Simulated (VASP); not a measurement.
Output of a VASP run:

**OSZICAR**
```
...
DAV:   7    -0.420002149681E+02   -0.47129E-05   -0.23319E-06  2760   0.111E-02    0.957E-03
DAV:   8    -0.420002158657E+02   -0.89761E-06   -0.45224E-07  1895   0.566E-03
   2 F= -.38168661E+02 E0= -.38168809E+02  d E =0.585682E-01
       N       E                     dE             d eps       ncg     rms          rms(c)
DAV:   1    -0.424282705091E+02   -0.42806E+00   -0.77573E+00  3050   0.278E+01    0.527E+00
DAV:   2    -0.422401419089E+02    0.18813E+00   -0.43979E-01  3003   0.494E+00    0.307E+00
DAV:   3    -0.422081508123E+02    0.31991E-01   -0.14512E-01  3878   0.359E+00    0.113E+00
DAV:   4    -0.422077622858E+02    0.38853E-03   -0.36656E-03  3575   0.511E-01    0.456E-01
DAV:   5    -0.422075921572E+02    0.17013E-03   -0.68148E-04  3563   0.160E-01    0.144E-02
DAV:   6    -0.422075978672E+02   -0.57100E-05   -0.32941E-05  4465   0.482E-02    0.128E-02
DAV:   7    -0.422075971639E+02    0.70323E-06   -0.77342E-06  3296   0.212E-02
   3 F= -.38244073E+02 E0= -.38244206E+02  d E =-.168442E-01
       N       E                     dE             d eps       ncg     rms          rms(c)
DAV:   1    -0.422063386675E+02    0.12592E-02   -0.71304E-04  3041   0.268E-01    0.533E-02
DAV:   2    -0.422063206516E+02    0.18016E-04   -0.45151E-05  3072   0.489E-02    0.303E-02
DAV:   3    -0.422063181180E+02    0.25337E-05   -0.13530E-05  3851   0.381E-02    0.104E-02
DAV:   4    -0.422063183125E+02   -0.19460E-06   -0.24304E-07  1574   0.546E-03
   4 F= -.38244073E+02 E0= -.38244206E+02  d E =-.168445E-01
       N       E                     dE             d eps       ncg     rms          rms(c)
DAV:   1    -0.422051550039E+02    0.11631E-02   -0.24092E-01  3000   0.388E+00    0.423E-01
DAV:   2    -0.422035318741E+02    0.16231E-02   -0.74215E-03  4021   0.790E-01    0.256E-01
DAV:   3    -0.422027426849E+02    0.78919E-03   -0.15473E-03  3951   0.313E-01    0.863E-02
DAV:   4    -0.422027178189E+02    0.24866E-04   -0.20416E-04  3920   0.114E-01    0.338E-02
DAV:   5    -0.422027159650E+02    0.18539E-05   -0.14373E-05  3967   0.405E-02    0.616E-03
DAV:   6    -0.422027159539E+02    0.11100E-07   -0.98058E-07  1820   0.984E-03
   5 F= -.38244557E+02 E0= -.38244591E+02  d E =-.483275E-03
       N       E                     dE             d eps       ncg     rms          rms(c)
DAV:   1    -0.422046186976E+02   -0.19027E-02   -0.28886E-02  3000   0.134E+00    0.147E-01
DAV:   2    -0.422044234630E+02    0.19523E-03   -0.88561E-04  4021   0.274E-01    0.890E-02
DAV:   3    -0.422043282406E+02    0.95222E-04   -0.18665E-04  3960   0.108E-01    0.301E-02
DAV:   4    -0.422043249122E+02    0.33284E-05   -0.24268E-05  3945   0.399E-02    0.120E-02
DAV:   5    -0.422043243553E+02    0.55687E-06   -0.13980E-06  1864   0.143E-02
   6 F= -.38244745E+02 E0= -.38244813E+02  d E =-.671377E-03
       N       E                     dE             d eps       ncg     rms          rms(c)
DAV:   1    -0.422060108986E+02   -0.16860E-02   -0.72169E-02  3002   0.212E+00    0.113E-01
DAV:   2    -0.422060277028E+02   -0.16804E-04   -0.14656E-03  3988   0.341E-01    0.935E-02
DAV:   3    -0.422059976156E+02    0.30087E-04   -0.38543E-05  3984   0.547E-02    0.503E-02
DAV:   4    -0.422059873549E+02    0.10261E-04   -0.15487E-05  3665   0.305E-02    0.101E-02
DAV:   5    -0.422059872489E+02    0.10605E-06   -0.97337E-07  1566   0.107E-02
   7 F= -.38244967E+02 E0= -.38245038E+02  d E =-.222544E-03
```

### OUTCAR
```
------------------------ aborting loop because EDIFF is reached ----------------------------------------
  FORCE on cell =-STRESS in cart. coord.  units (eV):
  Direction    XX          YY          ZZ          XY          YZ          ZX
  --------------------------------------------------------------------------------------
  Total        3.9150468      3.9150468      3.9149109      0.0000000      0.0000000      0.0000000
  in kB       98.8393611     98.8393611     98.8359311      0.0000000      0.0000000      0.0000000
  external PRESSURE =      -1.1617822 kB  Pullay stress =     100.0000000 kB
  volume of cell :       63.46
      direct lattice vectors                 reciprocal lattice vectors
     4.475559324 -0.000000000  0.000000000     0.223435760  0.000000000  0.000000000
    -0.000000000  4.475559324  0.000000000     0.000000000  0.223435760  0.000000000
     0.000000000  0.000000000  3.168275761     0.000000000  0.000000000  0.315629091
  FREE ENERGIE OF THE ION-ELECTRON SYSTEM (eV)
  ---------------------------------------------------
  free  energy   TOTEN  =       -42.2059872489 eV

  energy  without entropy=      -42.2061991644  energy(sigma->0) =      -42.20605789
  enthalpy is  TOTEN    =       -38.2449673100 eV   P V=        3.9610199388

 reached required accuracy - stopping structural energy minimisation
```
(Selected blocks of OUTCAR.)

### POSCAR
```
IrO2
1
    4.5068563476     0.0000000000     0.0000000000
    0.0000000000     4.5068563476     0.0000000000
    0.0000000000     0.0000000000     3.1771308676
Ir O
2 4
Direct
  0.0000000000   0.0000000000   0.0000000000
  0.5000000000   0.5000000000   0.5000000000
  0.3085740828   0.3085740828   0.0000000000
  0.8085740828   0.1914259172   0.5000000000
  0.1914259172   0.8085740828   0.5000000000
  0.6914259172   0.6914259172   0.0000000000
```

**Question.** Reconstruct the remaining input files.

**Answer.** One answer among several that fit: the input of the run itself, PBE GGA, plane waves, VASP's PBE PAW potentials (set 64).

### KPOINTS
```
Automatic mesh
0
G
  7 7 10
```

### INCAR
```
SYSTEM = IrO2
PREC = Accurate; ENCUT = 620; LREAL = F
LASPH = T
EDIFF = 1E-6; NELM = 100; ALGO = Normal
LMAXMIX = 6
ISMEAR = 1; SIGMA = 0.1
GGA = PE
IBRION = 2; NSW = 40; ISIF = 3
EDIFFG = -0.02; PSTRESS = 100
LWAVE = F; LCHARG = F
```

POTCAR, in this order: Ir O (PBE.64 set). Program: vasp_std.

The compound is IrO2 in the rutile structure. This run relaxes it under an external pressure of 10 GPa. Symmetry was kept, so distortions that lower it aren't found.
